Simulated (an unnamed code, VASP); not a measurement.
## H28C98O (armchair C ribbon N=7 H edges) in two plane-wave programs

Wanted: the spread between two codes on one cell, functional and k mesh. The cell is taken from a series of runs on this material, whose earlier steps may have relaxed, scaled, displaced or heated it; both programs get it as it stands.

Method: plane waves, with VASP 6.6.1 beside it; PBE, in the unnamed code.

## Step 1: Starting point

The cell holds 127 atoms: 98 C, 28 H and 1 O. Cell: a = 16.232 Å, b = 7.000 Å, c = 30.099 Å, α = 90.0°, β = 90.0°, γ = 90.0°. Vacuum lies along a and b. The structure's axis is c.

## Step 2: VASP: single point, PBE

A single point takes one fixed geometry, so differences don't come from the geometry; what else differs is listed under the comparison.

Lines of VASP's logs that name or quote its potential files are left out.

The input, INCAR:

```
SYSTEM = H28C98O
PREC = Accurate
ENCUT = 520
EDIFF = 1E-06
NELM = 120
ISMEAR = -1
SIGMA = 0.05
LREAL = Auto
ALGO = Normal
GGA = PE
NBANDS = 304
LORBIT = 11
LWAVE = .FALSE.
LCHARG = .FALSE.
ISIF = 2
LASPH = .TRUE.
GGA_COMPAT = .FALSE.
EFERMI = MIDGAP
KPAR = 2
NCORE = 2
```

The input, POSCAR:

```
H28C98O
1.0
   16.2320000000      0.0000000000      0.0000000000
    0.0000000000      7.0000000000      0.0000000000
    0.0000000000      0.0000000000     30.0987486095
C H O
98 28 1
Direct
    0.2738441300      0.5000000000      0.0010524370
    0.4238355950      0.5000000000      0.9999633250
    0.5761644050      0.5000000000      0.9999633250
    0.7261558700      0.5000000000      0.0010524370
    0.2738441300      0.5000000000      0.0465666110
    0.4238355950      0.5000000000      0.0476557230
    0.5761644050      0.5000000000      0.0476557230
    0.7261558700      0.5000000000      0.0465666110
    0.3481098420      0.5000000000      0.0713064490
    0.5000000000      0.5000000000      0.0716209840
    0.6518901580      0.5000000000      0.0713064490
    0.3481098420      0.5000000000      0.1191697420
    0.5000000000      0.5000000000      0.1188552060
    0.6518901580      0.5000000000      0.1191697420
    0.2738441300      0.5000000000      0.1439095790
    0.4238355950      0.5000000000      0.1428204680
    0.5761644050      0.5000000000      0.1428204680
    0.7261558700      0.5000000000      0.1439095790
    0.2738441300      0.5000000000      0.1894237540
    0.4238355950      0.5000000000      0.1905128650
    0.5761644050      0.5000000000      0.1905128650
    0.7261558700      0.5000000000      0.1894237540
    0.3481098420      0.5000000000      0.2141635920
    0.5000000000      0.5000000000      0.2144781270
    0.6518901580      0.5000000000      0.2141635920
    0.3481098420      0.5000000000      0.2620268850
    0.5000000000      0.5000000000      0.2617123490
    0.6518901580      0.5000000000      0.2620268850
    0.2739730730      0.5007346727      0.2867680332
    0.4239073373      0.5004284959      0.2856738619
[... 91 atom lines left out ...]
    0.7851892240      0.5000000000      0.8411028000
    0.2148107760      0.5000000000      0.9208019620
    0.7851892240      0.5000000000      0.9208019620
    0.2148107760      0.5000000000      0.9839599430
    0.7851892240      0.5000000000      0.9839599430
    0.7564692636      0.6569849174      0.4518889281
```

The input, KPOINTS:

```
Automatic mesh
0
Gamma
1 1 3
0 0 0
```

Potentials, in the order of the species: C, H and O (PBE family, release 64).

Launch:

```
$ mpirun -np 16 vasp_std
```

Numbers of over 12 decimals in the logs are rounded to 6 here.

The log of the run:

```text
[banner, memory and clock lines left out]
running   16 mpi-ranks, on    1 nodes
[...]
LDA part: xc-table for (Slater+PW92), standard interpolation
 POSCAR, INCAR and KPOINTS ok, starting setup
[...]
entering main loop
       N       E                     dE             d eps       ncg     rms          rms(c)
DAV:   1     0.336771947980E+04    0.33677E+04   -0.16749E+05  1264   0.110E+03
DAV:   2    -0.465598741092E+03   -0.38333E+04   -0.36382E+04  1768   0.267E+02
DAV:   3    -0.106162669661E+04   -0.59603E+03   -0.59274E+03  1496   0.108E+02
DAV:   4    -0.108206617199E+04   -0.20439E+02   -0.20373E+02  1536   0.244E+01
[...]
DAV:  24    -0.100236568209E+04   -0.53187E-05   -0.48559E-07   912   0.903E-04    0.229E-04
DAV:  25    -0.100236568416E+04   -0.20635E-05   -0.12461E-07   920   0.457E-04    0.241E-04
DAV:  26    -0.100236568470E+04   -0.54051E-06   -0.38269E-08   928   0.258E-04
   1 F= -.10023657E+04 E0= -.10023657E+04  d E =-.299283E-06
```

Parts of OUTCAR (step 2):

```text
  FREE ENERGIE OF THE ION-ELECTRON SYSTEM (eV)
  ---------------------------------------------------
  free  energy   TOTEN  =     -1002.3656846987 eV

  energy  without entropy=    -1002.3656843994  energy(sigma->0) =    -1002.36568455
```

## Step 3: unnamed code: single point, PBE

The unnamed code runs on its default PAW (the set named soft_2) files.

The same cell, functional, mesh and smearing now go to the unnamed code.

The input, input.yaml:

```yaml
crystal:
  lattice:
    - [16.232, 0.0, 0.0]
    - [0.0, 7.0, 0.0]
    - [0.0, 0.0, 30.0987486095]
  atoms:
    - { symbol: C, position: [0.27384413, 0.5, 0.001052437] }
    - { symbol: C, position: [0.423835595, 0.5, 0.999963325] }
    - { symbol: C, position: [0.576164405, 0.5, 0.999963325] }
    - { symbol: C, position: [0.72615587, 0.5, 0.001052437] }
    - { symbol: C, position: [0.27384413, 0.5, 0.046566611] }
    - { symbol: C, position: [0.423835595, 0.5, 0.047655723] }
    - { symbol: C, position: [0.576164405, 0.5, 0.047655723] }
    - { symbol: C, position: [0.72615587, 0.5, 0.046566611] }
    - { symbol: H, position: [0.214810776, 0.5, 0.063659105] }
    - { symbol: H, position: [0.785189224, 0.5, 0.063659105] }
    - { symbol: C, position: [0.348109842, 0.5, 0.071306449] }
    - { symbol: C, position: [0.5, 0.5, 0.071620984] }
    - { symbol: C, position: [0.651890158, 0.5, 0.071306449] }
    - { symbol: C, position: [0.348109842, 0.5, 0.119169742] }
    - { symbol: C, position: [0.5, 0.5, 0.118855206] }
    - { symbol: C, position: [0.651890158, 0.5, 0.119169742] }
    - { symbol: H, position: [0.214810776, 0.5, 0.126817085] }
    - { symbol: H, position: [0.785189224, 0.5, 0.126817085] }
    - { symbol: C, position: [0.27384413, 0.5, 0.143909579] }
    - { symbol: C, position: [0.423835595, 0.5, 0.142820468] }
    - { symbol: C, position: [0.576164405, 0.5, 0.142820468] }
    - { symbol: C, position: [0.72615587, 0.5, 0.143909579] }
    - { symbol: C, position: [0.27384413, 0.5, 0.189423754] }
    - { symbol: C, position: [0.423835595, 0.5, 0.190512865] }
    - { symbol: C, position: [0.576164405, 0.5, 0.190512865] }
    - { symbol: C, position: [0.72615587, 0.5, 0.189423754] }
    - { symbol: H, position: [0.214810776, 0.5, 0.206516248] }
    - { symbol: H, position: [0.785189224, 0.5, 0.206516248] }
    - { symbol: C, position: [0.348109842, 0.5, 0.214163592] }
    - { symbol: C, position: [0.5, 0.5, 0.214478127] }
[... 91 atom lines left out ...]
    - { symbol: C, position: [0.348109842, 0.5, 0.976312599] }
    - { symbol: C, position: [0.5, 0.5, 0.975998064] }
    - { symbol: C, position: [0.651890158, 0.5, 0.976312599] }
    - { symbol: H, position: [0.214810776, 0.5, 0.983959943] }
    - { symbol: H, position: [0.785189224, 0.5, 0.983959943] }
    - { symbol: O, position: [0.7564692636, 0.6569849174, 0.4518889281] }
kpoints:
  mp_grid: { grid: [1, 1, 3] }
scf:
  occupations: { method: fermi_dirac, width: 0.05 }
hamiltonian:
  xc: pbe
output:
  transmission:
    e_range: [-1.26, 1.26]
    de: 0.035
    kmesh: [1, 1]
    reduced_basis: true
    leads: [[108, 0]]
  dos: { projected: true, e_range: [-4, 3] }
  write_potential: true
  write_density: true
  volumetric_format: npy
  elf: true
basis:
  ecutwfc: "350 eV"
```

Launch:

```
$ dft run input.yaml --threads 4 --pin off --max-ram 16384MiB --backend cpu --events-out ev --progress --plain --runs-dir out
```

The log of the run:

```text
Warning: basis.ecutwfc = 350 eV is below the records' recommended 420 eV, and the density's cutoff is lower with it unless basis.ecutrho_ratio is high enough to keep the records' density cutoff: compare with a run at a higher cutoff
Engine: dft, aarch64-unknown-linux-gnu
Pseudopotentials: kind: paw
Pseudopotential: C, paw, valence charge 4, recommended cutoff 420 eV (normal), C.paw
Pseudopotential: H, paw, valence charge 1, recommended cutoff 420 eV (normal), H.paw
Pseudopotential: O, paw, valence charge 6, recommended cutoff 420 eV (normal), O.paw
Functional definition: PBE
  parameter kappa = 0.804
  parameter beta = 0.066725
  exchange = pbe_x(kappa = kappa, mu = beta*pi^2/3)
  correlation = pbe_c(beta = beta)
Crystal: 127 atoms, lattice volume = 3419.940 Å³
Basis set: ecut = 350 eV, 50895 PW (Γ)
Bands: 340, of which v1, the nominal top of the filled ones, is band 213 counted from 1 (212 counted from 0)
Symmetry: 1 space group operations
Space group: P1 (ITA 1), of the structure as read, at distance tolerance 1.5e-4 Å
k-points: 2 of 3 (time reversal used)
Non-local potential: C, projectors of the file, l = 0: 2, l = 1: 2, l = 2: 1
Non-local potential: H, projectors of the file, l = 0: 2, l = 1: 1
Non-local potential: O, projectors of the file, l = 0: 2, l = 1: 2, l = 2: 1
PAW form: soft (Blöchl's): semilocal exchange-correlation on the pseudo side does not see the compensation charge
PAW one-centre angular grid: C, 110 points (default); XC on 64 Gauss nodes
PAW one-centre angular grid: H, 110 points (default); XC on 64 Gauss nodes
PAW one-centre angular grid: O, 110 points (default); XC on 64 Gauss nodes
Initial density: superposition of atomic densities (neutral atoms: chi_scale 0, normalization atom), corrected by the library's trained network
Initial wavefunctions: pseudopotential atomic-orbital guess
Functional: x = pbe(κ = 0.804, μ = 0.219515), c = pbe(β = 0.066725)
SCF iter   1: F=—  HF=-25597.420092 eV  |F-HF|=—  |Δ(HF+E_count)|=         —  Δρ=3.31e-3  dr2=8.26e-1  ethr=1.77e-3  ⟨swp⟩=6.0  Hψ=3052  notcnv=0  defer=172
preconditioner: auto → Resta (q_TF=auto, 1.928 Å⁻¹)  ε∞=1.8  [insulator: Δε(μ)=1.565 eV  Ē_g=14.289 eV  σ=0.050 eV  W_gap=1.00  n_scr=402 (ndim 8)  ℏωp=13.1 eV  f_vac=0.628  D(μ)=0.00/eV (n_scr^D=0)  ε∞_Penn≈1.8  vacuum switching on, ρ_ref=1.5e-2 e/Å³]
SCF iter   2: F=—  HF=-25597.306873 eV  |F-HF|=—  |Δ(HF+E_count)|=   1.13e-1  Δρ=2.30e-3  dr2=2.59e-1  ethr=1.94e-4  ⟨swp⟩=2.0  Hψ=1034  notcnv=0  defer=229
SCF iter   3: F=—  HF=-25597.273060 eV  |F-HF|=—  |Δ(HF+E_count)|=   3.38e-2  Δρ=1.12e-3  dr2=3.65e-2  ethr=6.09e-5  ⟨swp⟩=2.0  Hψ=757  notcnv=0  defer=229
SCF iter   4: F=—  HF=-25597.282372 eV  |F-HF|=—  |Δ(HF+E_count)|=   9.31e-3  Δρ=4.21e-4  dr2=1.02e-2  ethr=8.56e-6  ⟨swp⟩=2.0  Hψ=877  notcnv=0  defer=229
SCF iter   5: F=—  HF=-25597.284445 eV  |F-HF|=—  |Δ(HF+E_count)|=   2.07e-3  Δρ=1.56e-4  dr2=2.40e-3  ethr=2.40e-6  ⟨swp⟩=2.0  Hψ=877  notcnv=0  defer=229
SCF iter   6: F=—  HF=-25597.284445 eV  |F-HF|=—  |Δ(HF+E_count)|=   9.23e-8  Δρ=6.41e-5  dr2=1.16e-4  ethr=5.64e-7  ⟨swp⟩=2.0  Hψ=592  notcnv=0  defer=229
SCF iter   7: F=—  HF=-25597.284476 eV  |F-HF|=—  |Δ(HF+E_count)|=   3.07e-5  Δρ=2.68e-5  dr2=2.89e-5  ethr=2.72e-8  ⟨swp⟩=2.0  Hψ=877  notcnv=0  defer=229
SCF iter   8: F=—  HF=-25597.283935 eV  |F-HF|=—  |Δ(HF+E_count)|=   5.41e-4  Δρ=1.14e-5  dr2=6.11e-6  ethr=6.78e-9  ⟨swp⟩=2.0  Hψ=1087  notcnv=0  defer=229
SCF iter   9: F=—  HF=-25597.283936 eV  |F-HF|=—  |Δ(HF+E_count)|=   5.54e-7  Δρ=4.71e-6  dr2=5.26e-7  ethr=1.43e-9  ⟨swp⟩=2.0  Hψ=632  notcnv=0  defer=229
SCF iter  10: F=—  HF=-25597.283936 eV  |F-HF|=—  |Δ(HF+E_count)|=   6.30e-7  Δρ=2.02e-6  dr2=1.20e-7  ethr=2.35e-11  ⟨swp⟩=30.5  Hψ=6182  notcnv=0
SCF iter  11: F=-25597.283937 eV  HF=-25597.283937 eV  |F-HF|=6.88e-9  |Δ(HF+E_count)|=   1.10e-7  Δρ=5.70e-7  dr2=7.63e-9  ethr=2.35e-11  ⟨swp⟩=5.0  Hψ=1679  notcnv=0
SCF 1 converged in 11 iterations: F = -25597.283937 eV  dr2 = 7.63e-9
  greatest PAW one-centre occupation: 0.875 electrons in one spin orbital (limit 2), on the O atom at site 126 (counted from 0), in its partial waves of l = 0
transmission: 8 of 55 steps passed
transmission: 11 of 55 steps passed
[...]
transmission: 55 of 55 steps passed
[...]
Entropy (-TS):   -0.000000 eV (-0.000 meV/atom)
Fermi energy:    -0.983049 eV
--- Per-component energies (eV) ---
  E_band       = -4195.959836
  E_kinetic    = 9455.557584
  E_local      = -82515.752667  (includes V_loc(G=0)·N_el)
  E_nonlocal   = 2747.406854
  E_hartree    = 36530.265326
  E_xc         = -5022.898555
  E_vxc        = -6231.938358  (∫ρ·V_xc dr)
  E_paw        = -9900.653498  (= ΣΔE_a)
  E_vpaw       = -711.709289  (= ΣTr[D̂ρ^β])
  E_aug_tail   = -0.054176  (compensation charges beyond the density's cutoff)
  E_ewald      = 23108.845196
  E_smearing   = -0.000000  (= −TS)
  E_closure    = -0.000000  (closes the sum)
  Σ components = -25597.283937   (vs F -25597.283937, Δ=0.00e0)
--- Band table (eV) ---
  k-point 0: bands = [... 209 lower, -2.2721, -2.1220, -1.8364, -1.7928, -0.1937, -0.1095, 0.1347, 0.2723, ... 123 higher]
  k-point 1: bands = [... 209 lower, -2.2752, -2.0313, -1.9433, -1.8200, -0.1216, -0.0543, 0.0757, 0.2681, ... 123 higher]
--- Transmission ---
  basis      : 825 plane waves across, 55 finite elements along
  points     : 1, standing for a mesh of 1 x 1
  unconverged: the k-mesh may be too coarse, since an axis without vacuum has one point: set a kmesh with more there, and mesh_tolerance
  filling    : by the input's occupations and mesh, since a second SCF (3 iterations) under fermi_dirac of width 0.025852 eV on a mesh of 1 x 1 x 5 was given up (it leaves the leads farther from neutral, as where the junction pins its level). The conductance of leads with a gap can be off by orders of magnitude
  energies   : 73 from -1.260000 to 1.260000 eV about the Fermi level, 0.035000 eV apart; the leads are filled to 0.000000 eV, and channels, transmission and decay are at 0.000000 eV
  crystal 0  : C14H4, at the sites [108, 0], period 4.2998 Å, over 19.59 Å; its Hamiltonian steps by up to 8.3 meV
    offset         : up to 0.0000 Å between an atom of the period and one for which it stands
    filled         : 29.5 meV under the level at which it is neutral
    channels       : 0.000000e0 a spin
    conductance    : 1.6012e1 S/m² at 300 K; may be off by some 0.0 % by where its bands' edges are placed, 44.0 % from the distance to neutral
    slowest decay  : 0.1280 /Å at (0.0000, 0.0000)
  junction   : crystal 0 to crystal 0, 3.23 to 29.03 Å
    transmission   : 0.000000e0 a spin
    conductance    : 1.3360e0 S/m² at 300 K (4.3456e0 on every other energy)
    error estimate : 225.3 % from the energy spacing and 0.2 % from band edges of the leads and from resonances (wavevectors taken as independent; lower de), 70.8 % from the steps of its leads' Hamiltonians or their offsets (lay more layers), 56.6 % from the distance to neutral
    resistance     : 6.8605e11 Ω µm² beyond half of each lead's own
```

The job ended after 60 min (4 threads of Arm Neoverse V1, shared host; peak memory 9.6 GiB).

Reading the cycles: dr2 is the Hartree energy of the density residual (eV), the measure of convergence; HF is the Harris–Foulkes estimate of the energy, which meets the free energy F at convergence.

## Step 4: Differences

Known differences besides the potentials themselves: the cutoff is 350 eV in the unnamed code and 520 eV in VASP (PREC = Accurate, projectors in real space); the unnamed code's log warns that its cutoff lies below the recommended one. Total energies have different zeros and are not compared.

Compared:

```tsv
quantity	unnamed code	VASP	difference
gap on the k mesh (eV)	1.599	1.597	+0.003
```

A gap on the mesh is an upper bound, since the band edges may lie between its points.

## Step 5: Summary of results

| Item | Value |
| --- | --- |
| difference in gap on the k mesh (single point, PBE) | 0.0026 eV |

In words: The difference in gap on the k mesh is 0.0026 eV (single point, PBE), within the 0.08 eV picked in this series as the mark of a large difference. Such differences can come from data sets, numerical settings and the points named under the comparisons, not from the functional's error against experiment.

[Lines on the potential files, build, host, timing and source positions are cut from VASP's logs without a mark.]

[Logs are printed without paths, hosts, clocks, repeated set-up lines and the standing remarks that a program may print on its own settings, such as how far it seeks lower states.]

[Hosts, paths, dates, database ids (printed as entryN), source tags and the programs' standing remarks are cut or masked in the printed files.]

[VASP runs that did not converge can be left out without a line of their own.]
